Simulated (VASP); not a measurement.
Level of theory: r2SCAN meta-GGA, VASP's PBE PAW potentials (set 64) (plane waves; VASP 6.6.1).

VASP ran on this input.

POSCAR:
```
Sr(ZnAs)2
1
    4.2120527268     0.0000000000    -0.0000000000
   -2.1060263633     3.6477444847     0.0000000000
   -0.0000000000    -0.0000000000     7.2694339321
Sr Zn As
1 2 2
Direct
  1.0000000000   0.0000000000   0.0000000000
  0.6666670000   0.3333330000   0.3713403901
  0.3333330000   0.6666670000   0.6286596099
  0.6666670000   0.3333330000   0.7279383698
  0.3333330000   0.6666670000   0.2720616302
```

KPOINTS:
```
Automatic mesh
0
Gamma
6 6 3
0 0 0
```

INCAR:
```
! general
SYSTEM  = Sr(ZnAs)2
PREC    = Accurate
ENCUT   = 400
LREAL   = F
LASPH   = T

! electronic loop
EDIFF   = 1E-6
NELM    = 100
ALGO    = Normal
LMAXMIX = 4
LMIXTAU = T

! smearing
ISMEAR  = 0
SIGMA   = 0.05

! functional
METAGGA = R2SCAN

! ions
IBRION  = 2
NSW     = 60
ISIF    = 3
EDIFFG  = -0.02

! output
LWAVE   = F
LCHARG  = F
```

POTCAR, in this order: Sr_sv Zn As (PBE.64 set). Program: vasp_std.

Output of the run:

OSZICAR:
```
       N       E                     dE             d eps       ncg     rms          rms(c)
DAV:   1     0.213671892411E+03    0.21367E+03   -0.18398E+04   884   0.160E+03
DAV:   2    -0.500016414751E+02   -0.26367E+03   -0.25891E+03   916   0.353E+02
DAV:   3    -0.740847862527E+02   -0.24083E+02   -0.23641E+02  1072   0.111E+02
DAV:   4    -0.749243261123E+02   -0.83954E+00   -0.83737E+00  1478   0.158E+01
DAV:   5    -0.749381575235E+02   -0.13831E-01   -0.13793E-01  1196   0.179E+00    0.178E+01
DAV:   6    -0.692813677539E+02    0.56568E+01   -0.82147E+00  1360   0.482E+01    0.105E+01
DAV:   7    -0.654808136977E+02    0.38006E+01   -0.20784E+00   944   0.158E+01    0.313E+00
DAV:   8    -0.661859736198E+02   -0.70516E+00   -0.14078E+00   968   0.728E+00    0.370E+00
DAV:   9    -0.662571720770E+02   -0.71198E-01   -0.26254E-01   942   0.406E+00    0.130E+00
DAV:  10    -0.663349631577E+02   -0.77791E-01   -0.12749E-01   966   0.228E+00    0.278E-01
DAV:  11    -0.663325708388E+02    0.23923E-02   -0.47837E-02   922   0.156E+00    0.555E-01
DAV:  12    -0.663545862257E+02   -0.22015E-01   -0.89020E-03   948   0.608E-01    0.126E-01
DAV:  13    -0.663564691624E+02   -0.18829E-02   -0.75799E-03   932   0.638E-01    0.997E-02
DAV:  14    -0.663567110028E+02   -0.24184E-03   -0.20744E-03  1006   0.323E-01    0.479E-02
DAV:  15    -0.663572815038E+02   -0.57050E-03   -0.13098E-04  1200   0.906E-02    0.369E-02
DAV:  16    -0.663579487525E+02   -0.66725E-03   -0.23223E-04   916   0.111E-01    0.100E-02
DAV:  17    -0.663580372166E+02   -0.88464E-04   -0.32303E-05  1266   0.447E-02    0.431E-03
DAV:  18    -0.663580465546E+02   -0.93379E-05   -0.16787E-05   910   0.347E-02    0.304E-03
DAV:  19    -0.663580516808E+02   -0.51262E-05   -0.23657E-06   706   0.144E-02    0.226E-03
DAV:  20    -0.663580491123E+02    0.25685E-05   -0.30298E-07   532   0.629E-03    0.133E-03
DAV:  21    -0.663580494205E+02   -0.30814E-06   -0.29928E-07   478   0.418E-03
   1 F= -.66358049E+02 E0= -.66358049E+02  d E =-.663580E+02
```

OUTCAR:
```
------------------------ aborting loop because EDIFF is reached ----------------------------------------
  FORCE on cell =-STRESS in cart. coord.  units (eV):
  Direction    XX          YY          ZZ          XY          YZ          ZX
  --------------------------------------------------------------------------------------
  Total        0.0204529      0.0204529      0.0131018      0.0000000     -0.0000000      0.0000000
  in kB        0.2933903      0.2933903      0.1879413      0.0000000     -0.0000000      0.0000000
  external PRESSURE =       0.2582406 kB  Pullay stress =       0.0000000 kB
  volume of cell :      111.69
      direct lattice vectors                 reciprocal lattice vectors
     4.212052727  0.000000000  0.000000000     0.237413932  0.137071004  0.000000000
    -2.106026363  3.647744485  0.000000000     0.000000000  0.274142009  0.000000000
     0.000000000  0.000000000  7.269433932     0.000000000  0.000000000  0.137562293
 POSITION                                       TOTAL-FORCE (eV/Angst)
 -----------------------------------------------------------------------------------
      0.00000      0.00000      0.00000        -0.000000      0.000000     -0.000000
      2.10603      1.21591      2.69943        -0.000000     -0.000000      0.003750
     -0.00000      2.43183      4.57000         0.000000      0.000000     -0.003750
      2.10603      1.21591      5.29170         0.000000     -0.000000     -0.003890
     -0.00000      2.43183      1.97773         0.000000      0.000000      0.003890
 -----------------------------------------------------------------------------------
    total drift:                                0.000000      0.000000      0.000000
  FREE ENERGIE OF THE ION-ELECTRON SYSTEM (eV)
  ---------------------------------------------------
  free  energy   TOTEN  =       -66.3580494205 eV

  energy  without entropy=      -66.3580494205  energy(sigma->0) =      -66.35804942

 reached required accuracy - stopping structural energy minimisation
```
(Selected blocks of OUTCAR.)

The structure comes from a computed database's SrZn2As2 entry (P-3m1); how it stands against other phases isn't given here. It was relaxed first. The start is the result of an earlier pass.
